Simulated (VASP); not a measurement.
# MnSi with PBEsol + D3(BJ) + U: from relaxation to properties, part 6 of 11

Aim: relax MnSi with PBEsol + D3(BJ) + U, compute its properties on that cell and hold them against experiment. The start is a cell from a database of measured crystal structures.

VASP 6.6.1; PBEsol with D3(BJ), DFT+U (Mn d 5 eV), spin-polarised from a ferromagnetic start; plane waves and PAW (Mn_pv, Si).

Still holding for the runs below: The magnetic state follows from one typed start and may not be the lowest. A U on the itinerant d states of such a compound is hard to justify; it moves the bands at the Fermi level and favours large moments.

So far, moment of the cell, from the last line of the log (μB): step 2 (relaxing cell and atoms (PBEsol + D3(BJ) + U)) 15.3; step 3 (second relaxation) 15.2; step 4 (single point with fields (PBEsol + D3(BJ) + U)) 15.2; step 5 (band structure (PBEsol + D3(BJ) + U)) 15.2.

The database entry behind the starting cell differs from later determinations by our own check (0.1 to 0.3 % short, probably kX units), so it need not match the best structure at ambient conditions.

### 6. Total and projected DOS (PBEsol + D3(BJ) + U)

A density of states needs more k-points than a total energy; ISMEAR = -5 takes tetrahedra, and LORBIT projects the states on the PAW spheres. The mesh is finer than in the run before.

File INCAR:

```
SYSTEM = MnSi
PREC = Accurate
ENCUT = 400
EDIFF = 1E-06
NELM = 100
ISMEAR = -5
SIGMA = 0.05
LREAL = .FALSE.
ALGO = Normal
GGA = PS
IVDW = 12
NBANDS = 68
ISPIN = 2
MAGMOM = 4.054 4.054 4.054 4.054 -0.135 -0.135 -0.135 -0.135
LDAU = .TRUE.
LDAUTYPE = 2
LDAUL = 2 -1
LDAUU = 5 0
LDAUJ = 0 0
LDAUPRINT = 1
LASPH = .TRUE.
LMAXMIX = 4
LORBIT = 11
LWAVE = .FALSE.
LCHARG = .FALSE.
KPAR = 4
NEDOS = 2001
```

File POSCAR:

```
MnSi
1.0
    4.9185506269      0.0000000000      0.0000000000
    0.0000000000      4.9185506269      0.0000000000
    0.0000000000      0.0000000000      4.9185506269
Mn Si
4 4
Direct
    0.1474344538      0.1474344538      0.1474344538
    0.3525655462      0.8525655462      0.6474344538
    0.6474344538      0.3525655462      0.8525655462
    0.8525655462      0.6474344538      0.3525655462
    0.8459771784      0.8459771784      0.8459771784
    0.6540228216      0.1540228216      0.3459771784
    0.3459771784      0.6540228216      0.1540228216
    0.1540228216      0.3459771784      0.6540228216
```

File KPOINTS:

```
Automatic mesh
0
Gamma
7 7 7
0 0 0
```

PAW data sets: Mn_pv and Si (PBE family, release 64).

Launch:

```
mpirun -np 4 vasp_std
```

What it wrote:

```text
[... set-up lines as in an earlier step ...]
 entering main loop
       N       E                     dE             d eps       ncg     rms          rms(c)
DAV:   1     0.678220363509E+03    0.67822E+03   -0.28837E+04  6656   0.934E+02
DAV:   2     0.827677104369E+00   -0.67739E+03   -0.62950E+03  6536   0.311E+02
DAV:   3    -0.492158800661E+02   -0.50044E+02   -0.47842E+02  7184   0.968E+01
DAV:   4    -0.502280131377E+02   -0.10121E+01   -0.10060E+01  7408   0.134E+01
DAV:   5    -0.502417830303E+02   -0.13770E-01   -0.13769E-01  7348   0.168E+00    0.261E+01
DAV:   6    -0.516777210979E+02   -0.14359E+01   -0.29716E+01  7200   0.475E+01    0.329E+01
DAV:   7    -0.490168574678E+02    0.26609E+01   -0.80699E+00  7228   0.226E+01    0.118E+01
DAV:   8    -0.492674417613E+02   -0.25058E+00   -0.58594E-01  7744   0.380E+00    0.726E+00
DAV:   9    -0.491526396668E+02    0.11480E+00   -0.22639E-01  7984   0.270E+00    0.420E+00
DAV:  10    -0.492588353852E+02   -0.10620E+00   -0.57450E-02  7280   0.150E+00    0.169E+00
DAV:  11    -0.492694693979E+02   -0.10634E-01   -0.19961E-02  7804   0.821E-01    0.330E-01
DAV:  12    -0.492697647357E+02   -0.29534E-03   -0.27121E-03  7224   0.199E-01    0.207E-01
DAV:  13    -0.492701904050E+02   -0.42567E-03   -0.12854E-04  7680   0.668E-02    0.834E-02
DAV:  14    -0.492700934237E+02    0.96981E-04   -0.45541E-05  7556   0.407E-02    0.438E-02
DAV:  15    -0.492701087429E+02   -0.15319E-04   -0.90050E-06  6816   0.140E-02    0.206E-02
DAV:  16    -0.492700922985E+02    0.16444E-04   -0.12303E-06  4608   0.656E-03    0.125E-02
DAV:  17    -0.492700770788E+02    0.15220E-04   -0.78685E-07  3768   0.462E-03    0.543E-03
DAV:  18    -0.492700691160E+02    0.79628E-05   -0.26293E-07  3620   0.240E-03    0.776E-04
DAV:  19    -0.492700680395E+02    0.10764E-05   -0.41658E-08  3584   0.839E-04    0.695E-04
DAV:  20    -0.492700693445E+02   -0.13050E-05   -0.32579E-09  3552   0.313E-04    0.376E-04
DAV:  21    -0.492700693901E+02   -0.45557E-07   -0.13423E-09  3540   0.193E-04
   1 F= -.51731006E+02 E0= -.51731006E+02  d E =0.000000E+00  mag=    15.0604
 -----------------------------------------------------------------------------
|                                                                             |
|           W    W    AA    RRRRR   N    N  II  N    N   GGGG   !!!           |
|           W    W   A  A   R    R  NN   N  II  NN   N  G    G  !!!           |
|           W    W  A    A  R    R  N N  N  II  N N  N  G       !!!           |
|           W WW W  AAAAAA  RRRRR   N  N N  II  N  N N  G  GGG   !            |
|           WW  WW  A    A  R   R   N   NN  II  N   NN  G    G                |
|           W    W  A    A  R    R  N    N  II  N    N   GGGG   !!!           |
|                                                                             |
|     Tetrahedron method does not include variations of the Fermi             |
|     occupations, so forces and stress will be inaccurate. We suggest        |
|     using a different smearing scheme ISMEAR = 1 or 2 for metals in         |
|     relaxations.                                                            |
|                                                                             |
 -----------------------------------------------------------------------------
```

It took 98 s on 4 MPI ranks of Intel Xeon Platinum 8488C (Sapphire Rapids), shared host; peak memory 1.3 GiB.

Parts of OUTCAR (step 6):

```text
   k-points           NKPTS =     24   k-points in BZ     NKDIM =     24   number of bands    NBANDS=     68

   NELECT =      68.0000    total number of electrons

atom =   1  type =  1  l = 2

 onsite density matrix

spin component  1

  0.9056 -0.0062 -0.0018 -0.0062  0.0007
 -0.0062  0.9056  0.0003 -0.0062 -0.0019
 -0.0018  0.0003  0.8983  0.0015 -0.0000
 -0.0062 -0.0062  0.0015  0.9056  0.0012
  0.0007 -0.0019 -0.0000  0.0012  0.8983

spin component  2

  0.0871  0.0101 -0.0038  0.0101  0.0061
  0.0101  0.0871 -0.0033  0.0101 -0.0063
 -0.0038 -0.0033  0.1121  0.0072 -0.0000
  0.0101  0.0101  0.0072  0.0871  0.0003
  0.0061 -0.0063 -0.0000  0.0003  0.1121

 occupancies and eigenvectors

  o =  0.0749  v =  0.0000  0.0000  0.0000  0.0000  0.0000 -0.3509 -0.4421 -0.2284  0.7929 -0.0242      0.0000  0.0000  0.0000  0.0000  0.0000  0.0000  0.0000  0.0000  0.0000  0.0000
  o =  0.0749  v =  0.0000  0.0000  0.0000  0.0000  0.0000  0.7130 -0.6604  0.0242 -0.0527 -0.2284      0.0000  0.0000  0.0000  0.0000  0.0000  0.0000  0.0000  0.0000  0.0000  0.0000
  o =  0.1073  v =  0.0000  0.0000  0.0000  0.0000  0.0000  0.5774  0.5774  0.0000  0.5774  0.0000      0.0000  0.0000  0.0000  0.0000  0.0000  0.0000  0.0000  0.0000  0.0000  0.0000
  o =  0.1142  v =  0.0000  0.0000  0.0000  0.0000  0.0000  0.1128  0.0733 -0.9699 -0.1861  0.0806      0.0000  0.0000  0.0000  0.0000  0.0000  0.0000  0.0000  0.0000  0.0000  0.0000
  o =  0.1142  v =  0.0000  0.0000  0.0000  0.0000  0.0000 -0.1498  0.1726 -0.0806 -0.0228 -0.9699      0.0000  0.0000  0.0000  0.0000  0.0000  0.0000  0.0000  0.0000  0.0000  0.0000
  o =  0.8932  v =  0.5774  0.5774  0.0000  0.5774  0.0000  0.0000  0.0000  0.0000  0.0000  0.0000      0.0000  0.0000  0.0000  0.0000  0.0000  0.0000  0.0000  0.0000  0.0000  0.0000
  o =  0.8979  v = -0.1222  0.0098 -0.9833  0.1124 -0.0733  0.0000  0.0000  0.0000  0.0000  0.0000      0.0000  0.0000  0.0000  0.0000  0.0000  0.0000  0.0000  0.0000  0.0000  0.0000
  o =  0.8979  v = -0.0592  0.1354 -0.0733 -0.0762  0.9833  0.0000  0.0000  0.0000  0.0000  0.0000      0.0000  0.0000  0.0000  0.0000  0.0000  0.0000  0.0000  0.0000  0.0000  0.0000
  o =  0.9122  v = -0.6631  0.7270  0.0927 -0.0639 -0.1381  0.0000  0.0000  0.0000  0.0000  0.0000      0.0000  0.0000  0.0000  0.0000  0.0000  0.0000  0.0000  0.0000  0.0000  0.0000
  o =  0.9122  v = -0.4566 -0.3459  0.1381  0.8026  0.0927  0.0000  0.0000  0.0000  0.0000  0.0000      0.0000  0.0000  0.0000  0.0000  0.0000  0.0000  0.0000  0.0000  0.0000  0.0000

atom =   2  type =  1  l = 2

 onsite density matrix

spin component  1

  0.9056  0.0062 -0.0018  0.0062  0.0007
  0.0062  0.9056 -0.0003 -0.0062  0.0019
 -0.0018 -0.0003  0.8983 -0.0015 -0.0000
  0.0062 -0.0062 -0.0015  0.9056 -0.0012
  0.0007  0.0019 -0.0000 -0.0012  0.8983

spin component  2

  0.0871 -0.0101 -0.0038 -0.0101  0.0061
 -0.0101  0.0871  0.0033  0.0101  0.0063
 -0.0038  0.0033  0.1121 -0.0072  0.0000
 -0.0101  0.0101 -0.0072  0.0871 -0.0003
  0.0061  0.0063  0.0000 -0.0003  0.1121

 occupancies and eigenvectors

  o =  0.0749  v =  0.0000  0.0000  0.0000  0.0000  0.0000 -0.0222  0.6768 -0.1976 -0.6990 -0.1171      0.0000  0.0000  0.0000  0.0000  0.0000  0.0000  0.0000  0.0000  0.0000  0.0000
  o =  0.0749  v =  0.0000  0.0000  0.0000  0.0000  0.0000  0.7944  0.4164  0.1171  0.3780 -0.1976      0.0000  0.0000  0.0000  0.0000  0.0000  0.0000  0.0000  0.0000  0.0000  0.0000
  o =  0.1073  v =  0.0000  0.0000  0.0000  0.0000  0.0000  0.5774 -0.5774 -0.0000 -0.5774  0.0000      0.0000  0.0000  0.0000  0.0000  0.0000  0.0000  0.0000  0.0000  0.0000  0.0000
  o =  0.1142  v =  0.0000  0.0000  0.0000  0.0000  0.0000 -0.1326  0.0485  0.9492 -0.1811 -0.2149      0.0000  0.0000  0.0000  0.0000  0.0000  0.0000  0.0000  0.0000  0.0000  0.0000
  o =  0.1142  v =  0.0000  0.0000  0.0000  0.0000  0.0000  0.1326  0.1811  0.2149 -0.0485  0.9492      0.0000  0.0000  0.0000  0.0000  0.0000  0.0000  0.0000  0.0000  0.0000  0.0000
[...]
o =  0.0749  v =  0.0000  0.0000  0.0000  0.0000  0.0000  0.0602 -0.7163  0.1844 -0.6561  0.1369      0.0000  0.0000  0.0000  0.0000  0.0000  0.0000  0.0000  0.0000  0.0000  0.0000
  o =  0.0749  v =  0.0000  0.0000  0.0000  0.0000  0.0000  0.7924 -0.3440 -0.1369  0.4484  0.1844      0.0000  0.0000  0.0000  0.0000  0.0000  0.0000  0.0000  0.0000  0.0000  0.0000
  o =  0.1073  v =  0.0000  0.0000  0.0000  0.0000  0.0000 -0.5774 -0.5774 -0.0000  0.5774 -0.0000      0.0000  0.0000  0.0000  0.0000  0.0000  0.0000  0.0000  0.0000  0.0000  0.0000
  o =  0.1142  v =  0.0000  0.0000  0.0000  0.0000  0.0000  0.1347  0.0457  0.9457  0.1803 -0.2299      0.0000  0.0000  0.0000  0.0000  0.0000  0.0000  0.0000  0.0000  0.0000  0.0000
  o =  0.1142  v =  0.0000  0.0000  0.0000  0.0000  0.0000 -0.1305  0.1819  0.2299  0.0514  0.9457      0.0000  0.0000  0.0000  0.0000  0.0000  0.0000  0.0000  0.0000  0.0000  0.0000
  o =  0.8932  v =  0.5774  0.5774 -0.0000 -0.5774  0.0000  0.0000  0.0000  0.0000  0.0000  0.0000      0.0000  0.0000  0.0000  0.0000  0.0000  0.0000  0.0000  0.0000  0.0000  0.0000
  o =  0.8979  v = -0.0851 -0.0491  0.8573 -0.1342  0.4872  0.0000  0.0000  0.0000  0.0000  0.0000      0.0000  0.0000  0.0000  0.0000  0.0000  0.0000  0.0000  0.0000  0.0000  0.0000
  o =  0.8979  v = -0.1058  0.1266  0.4872  0.0208 -0.8573  0.0000  0.0000  0.0000  0.0000  0.0000      0.0000  0.0000  0.0000  0.0000  0.0000  0.0000  0.0000  0.0000  0.0000  0.0000
  o =  0.9122  v = -0.7987  0.4873 -0.1457 -0.3114  0.0802  0.0000  0.0000  0.0000  0.0000  0.0000      0.0000  0.0000  0.0000  0.0000  0.0000  0.0000  0.0000  0.0000  0.0000  0.0000
  o =  0.9122  v = -0.1016 -0.6409 -0.0802 -0.7425 -0.1457  0.0000  0.0000  0.0000  0.0000  0.0000      0.0000  0.0000  0.0000  0.0000  0.0000  0.0000  0.0000  0.0000  0.0000  0.0000

 E-fermi :   8.8625

 spin component 1
 k-point     1 :       0.0000    0.0000    0.0000
  band No.  band energies     occupation
    ...
     38       5.7272      1.00000
     39       5.7272      1.00000
     40       8.7896      1.00000
     41       8.7896      1.00000
     42       8.7896      0.80383
     43       9.6466      0.00000
     44       9.6466      0.00000
     45      10.2260      0.00000
     46      10.2260      0.00000
     47      10.2260      0.00000
    ...

 k-point     2 :       0.1429    0.0000    0.0000
  band No.  band energies     occupation
    ...
     37       5.7083      1.00000
     38       5.7252      1.00000
     39       6.7133      1.00000
     40       7.9718      1.00000
     41       8.3209      1.00000
     42       8.9290      0.27577
     43       8.9538      0.00488
     44       9.9420      0.00000
     45      10.4161      0.00000
     46      10.5055      0.00000
    ...

 Edisp (eV)   -2.46094

  Total      -0.34457    -0.34457    -0.34457    -0.00000    -0.00000     0.00000
  in kB      -4.63955    -4.63955    -4.63955    -0.00000    -0.00000     0.00000
  external pressure =       -4.64 kB  Pullay stress =        0.00 kB

 POSITION                                       TOTAL-FORCE (eV/Angst)
 -----------------------------------------------------------------------------------
      0.72516      0.72516      0.72516        -0.010956     -0.010956     -0.010956
      1.73411      4.19339      3.18444         0.010956      0.010956     -0.010956
      3.18444      1.73411      4.19339        -0.010956      0.010956      0.010956
      4.19339      3.18444      1.73411         0.010956     -0.010956      0.010956
      4.16098      4.16098      4.16098        -0.019705     -0.019705     -0.019705
      3.21684      0.75757      1.70171         0.019705      0.019705     -0.019705
      1.70171      3.21684      0.75757        -0.019705      0.019705      0.019705
      0.75757      1.70171      3.21684         0.019705     -0.019705      0.019705
 -----------------------------------------------------------------------------------
    total drift:                                0.000000     -0.000000      0.000000

  FREE ENERGIE OF THE ION-ELECTRON SYSTEM (eV)
  ---------------------------------------------------
  free  energy   TOTEN  =       -51.7310060886 eV

  energy  without entropy=      -51.7310060886  energy(sigma->0) =      -51.73100609

 magnetization (x)
# of ion       s       p       d       tot
------------------------------------------
    1        0.015   0.007   4.019   4.041
    2        0.015   0.007   4.019   4.041
    3        0.015   0.007   4.019   4.041
    4        0.015   0.007   4.019   4.041
    5       -0.007  -0.139   0.000  -0.146
    6       -0.007  -0.139   0.000  -0.146
    7       -0.007  -0.139   0.000  -0.146
    8       -0.007  -0.139   0.000  -0.146
--------------------------------------------------
tot          0.031  -0.529  16.077  15.580

[... 7 parts as in an earlier step ...]

[... 14 further parts left out ...]
```

With tetrahedra the forces and stress of a metal are not exact derivatives of the energy.

This step gave:

- SCF cycles: 21
- irreducible k-points: 24
- free energy (TOTEN): -51.7310 eV
- Fermi energy: 8.863 eV
- pressure: -0.4640 GPa
- moment of the cell, from the last line of the log: 15.06 μB
- DOS at the Fermi level: 4.013 states/eV/cell

The density of states has structure finer than the step of the table below, so its rows give means over 1 eV, whole bins alone (the curve runs from -12.0 to 3.80 eV). Peaks (eV: height): total up -5.6: 20.7, -5.2: 11.2, -4.8: 14.8, -4.6: 14.3; total down 1.9: 8.18, 2.5: 5.54, 3.1: 7.51, 3.7: 6.76; Mn d up -5.6: 16.8, -5.2: 9.10, -4.8: 12.8, -4.6: 12.5; Mn d down 1.9: 5.65, 2.5: 4.15, 3.1: 5.04, 3.7: 5.09; Si p up 2.1: 0.440, 2.6: 0.521, 3.1: 0.469, 3.7: 0.578.

States under -12.0 eV and over 3.8 eV are left out. The density of states by energy, zero at the Fermi level; means over each step; 7 of 12 lines; values in states/eV/cell:

| energy (eV) | total up | total down | Mn d up | Mn d down | Si p up | Si p down | Si s up |
| --- | --- | --- | --- | --- | --- | --- | --- |
| -11 | 0.505 | 0.503 | 0.00582 | 0.00136 | 0.00651 | 0.00669 | 0.143 |
| -10 | 0.917 | 0.853 | 0.0385 | 0.00756 | 0.0179 | 0.0178 | 0.271 |
| -9 | 0.863 | 0.553 | 0.0958 | 0.00889 | 0.0239 | 0.0139 | 0.242 |
| -8 | 1.63 | 1.23 | 0.402 | 0.0393 | 0.0390 | 0.0529 | 0.411 |
| -7 | 0.914 | 0.769 | 0.390 | 0.0403 | 0.0825 | 0.0251 | 0.0136 |
| -6 | 6.66 | 0.360 | 4.76 | 0.0134 | 0.269 | 0.0625 | 0.0317 |
| -5 | 9.19 | 1.46 | 7.74 | 0.0830 | 0.168 | 0.269 | 0.0288 |
| -4 | 3.44 | 1.67 | 2.66 | 0.127 | 0.104 | 0.327 | 0.0479 |
| -3 | 1.98 | 1.36 | 0.872 | 0.159 | 0.180 | 0.266 | 0.0950 |
| -2 | 1.26 | 2.03 | 0.460 | 0.356 | 0.148 | 0.349 | 0.0986 |
| -1 | 1.27 | 2.57 | 0.376 | 0.719 | 0.173 | 0.366 | 0.122 |
| 0 | 1.50 | 2.71 | 0.336 | 1.16 | 0.241 | 0.299 | 0.154 |
| 1 | 1.62 | 2.08 | 0.288 | 1.20 | 0.295 | 0.132 | 0.112 |
| 2 | 1.75 | 3.65 | 0.251 | 2.56 | 0.340 | 0.0968 | 0.0844 |
| 3 | 1.80 | 4.66 | 0.207 | 3.38 | 0.375 | 0.150 | 0.0646 |

The finer mesh and the other smearing move the Fermi level by +0.02 eV from the 5×5×5 run, a small shift, which tests the Fermi level alone. Of the states within 0.3 eV of the Fermi level, the largest shares in the PAW spheres are Mn d 34 % and Si p 13 %. The rest lies in smaller channels or between the spheres.

(Part 6 of 11 ends here.)

[Lines on the potential files, build, host, timing and source positions are cut from VASP's logs without a mark.]

[Logs are printed without paths, hosts, clocks, repeated set-up lines and the standing remarks that a program may print on its own settings, such as how far it seeks lower states.]

[Hosts, paths, dates, database ids (printed as entryN), source tags and the programs' standing remarks are cut or masked in the printed files.]

[A measured line is paired with the nearest computed mode of its activity, which favours agreement.]

[In band tables of VASP the shares of atoms and orbitals are scaled to a sum of 1 inside the atoms' spheres.]
